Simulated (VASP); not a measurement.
Calculation: LDA (Ceperley-Alder, Perdew-Zunger), VASP's LDA PAW potentials (set 64) (plane waves; VASP).

The input files of a VASP run:

INCAR:
```
SYSTEM=MoS2
PREC=Accurate; ENCUT=500; LREAL=F
LASPH=T
EDIFF=1E-6; NELM=100; ALGO=Normal
LMAXMIX=4
ISMEAR=0; SIGMA=0.05
IBRION=2; NSW=40; ISIF=3
EDIFFG=-0.02; PSTRESS=200
LWAVE=F; LCHARG=F
```

**KPOINTS**
```
Regular mesh
0
G
 9 9 2
```

### POSCAR
```
MoS2
1
    1.4986514336    -2.5957396721    -0.0000000000
    1.4986514336     2.5957396721     0.0000000000
   -0.0000000000    -0.0000000000    10.9177025710
Mo S
2 4
Direct
  0.3333330000   0.6666670000   0.2500000000
  0.6666670000   0.3333330000   0.7500000000
  0.3333330000   0.6666670000   0.8936790241
  0.6666670000   0.3333330000   0.3936790241
  0.6666670000   0.3333330000   0.1063209759
  0.3333330000   0.6666670000   0.6063209759
```

POTCAR, in this order: Mo_sv S (LDA.64 set). Program: vasp_std.

What does the run give for the energy per atom (σ→0), band gap (on the k-mesh)?

```json
{
 "energy per atom (σ→0)": "-8.022 eV/atom",
 "band gap (on the k-mesh)": "none (metal, semimetal or under 0.01 eV)"
}
```

File OSZICAR:
```
...
DAV:   8    -0.481312176213E+02    0.30956E+00   -0.16297E+00  1770   0.755E+00    0.342E+00
DAV:   9    -0.481427711134E+02   -0.11553E-01   -0.12496E-01  1948   0.172E+00    0.154E+00
DAV:  10    -0.481318147390E+02    0.10956E-01   -0.69320E-02  1810   0.158E+00    0.253E-01
DAV:  11    -0.481318698347E+02   -0.55096E-04   -0.31123E-03  1765   0.322E-01    0.198E-01
DAV:  12    -0.481318604492E+02    0.93855E-05   -0.19188E-04  1777   0.759E-02    0.118E-01
DAV:  13    -0.481318349071E+02    0.25542E-04   -0.12033E-04  1849   0.642E-02    0.257E-02
DAV:  14    -0.481318353521E+02   -0.44503E-06   -0.93638E-06  1571   0.192E-02
   1 F= -.37528501E+02 E0= -.37528136E+02  d E =-.375285E+02
```

The compound is MoS2 in the 2H layered structure. It was relaxed first under an external pressure of 20 GPa.
